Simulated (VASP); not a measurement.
Method: PBEsol GGA, VASP's PBE PAW potentials (set 64) (plane waves; VASP).

VASP ran on this input.

### POSCAR
```
MgSe
1.0
  0.0000000000   2.7240749215   2.7240749215
  2.7240749215   0.0000000000   2.7240749215
  2.7240749215   2.7240749215   0.0000000000
Mg Se
1 1
Cartesian
  0.0000000000   0.0000000000   0.0000000000
  2.7240749215   2.7240749215   2.7240749215
```

**KPOINTS**
```
Regular mesh
0
G
  9 9 9
0 0 0
```

INCAR:
```
ALGO=Fast   ! Davidson, then RMM-DIIS
NSW=20   ! most ionic steps
LCHARG=.False.
LWAVE=.False.
SYSTEM=MgSe
EDIFF=1E-5   ! SCF stop (eV)
ENCUT=400
ISMEAR=0   ! Gaussian
NELMIN=4
LASPH=.True.   ! aspherical one-centre terms
EDIFFG=-0.03
PREC=Normal
GGA=PS   ! PBEsol
ISIF=2   ! forces and stress, cell fixed
NELM=100   ! most electronic steps
IBRION=2   ! conjugate gradients
LREAL=.False.   ! projection in real space or not
LMAXMIX=4   ! l cut-off of mixed one-centre charges
SIGMA=0.05   ! width (eV)
```

POTCAR, in this order: Mg Se (PBE.64 set). Program: vasp_std.

Output

### OSZICAR
```
       N       E                     dE             d eps       ncg     rms          rms(c)
DAV:   1     0.190299835174E+02    0.19030E+02   -0.31264E+03   592   0.645E+02
DAV:   2    -0.767205375274E+01   -0.26702E+02   -0.25486E+02   776   0.935E+01
DAV:   3    -0.840333235544E+01   -0.73128E+00   -0.73128E+00   664   0.212E+01
DAV:   4    -0.840515897050E+01   -0.18266E-02   -0.18266E-02   888   0.123E+00
DAV:   5    -0.840515978744E+01   -0.81694E-06   -0.81694E-06   712   0.235E-02    0.293E+00
RMM:   6    -0.815291001551E+01    0.25225E+00   -0.25170E-01   560   0.273E+00    0.185E+00
RMM:   7    -0.810854217035E+01    0.44368E-01   -0.17533E-01   560   0.236E+00    0.845E-01
RMM:   8    -0.810631070451E+01    0.22315E-02   -0.12511E-02   560   0.836E-01    0.192E-01
RMM:   9    -0.810574282190E+01    0.56788E-03   -0.16822E-03   560   0.299E-01    0.761E-02
RMM:  10    -0.810577896083E+01   -0.36139E-04   -0.30433E-04   560   0.129E-01    0.736E-02
RMM:  11    -0.810575863603E+01    0.20325E-04   -0.40200E-05   558   0.484E-02    0.882E-03
RMM:  12    -0.810575853185E+01    0.10418E-06   -0.28001E-06   375   0.156E-02
   1 F= -.81057585E+01 E0= -.81057585E+01  d E =-.810576E+01
```

OUTCAR:
```
------------------------ aborting loop because EDIFF is reached ----------------------------------------
  FORCE on cell =-STRESS in cart. coord.  units (eV):
  Direction    XX          YY          ZZ          XY          YZ          ZX
  --------------------------------------------------------------------------------------
  Total       -0.0138341     -0.0138341     -0.0138341     -0.0000000     -0.0000000      0.0000000
  in kB       -0.5482463     -0.5482463     -0.5482463     -0.0000000     -0.0000000      0.0000000
  external PRESSURE =      -0.5482463 kB  Pullay stress =       0.0000000 kB
  volume of cell :       40.43
      direct lattice vectors                 reciprocal lattice vectors
     0.000000000  2.724074922  2.724074922    -0.183548549  0.183548549  0.183548549
     2.724074922  0.000000000  2.724074922     0.183548549 -0.183548549  0.183548549
     2.724074922  2.724074922  0.000000000     0.183548549  0.183548549 -0.183548549
 POSITION                                       TOTAL-FORCE (eV/Angst)
 -----------------------------------------------------------------------------------
      0.00000      0.00000      0.00000         0.000000      0.000000      0.000000
      2.72407      2.72407      2.72407        -0.000000     -0.000000     -0.000000
 -----------------------------------------------------------------------------------
    total drift:                                0.000000      0.000000      0.000000
  FREE ENERGIE OF THE ION-ELECTRON SYSTEM (eV)
  ---------------------------------------------------
  free  energy   TOTEN  =        -8.1057585318 eV

  energy  without entropy=       -8.1057585318  energy(sigma->0) =       -8.10575853

 reached required accuracy - stopping structural energy minimisation
```
(Selected blocks of OUTCAR.)

The compound is MgSe in the rock salt structure. It was relaxed first.
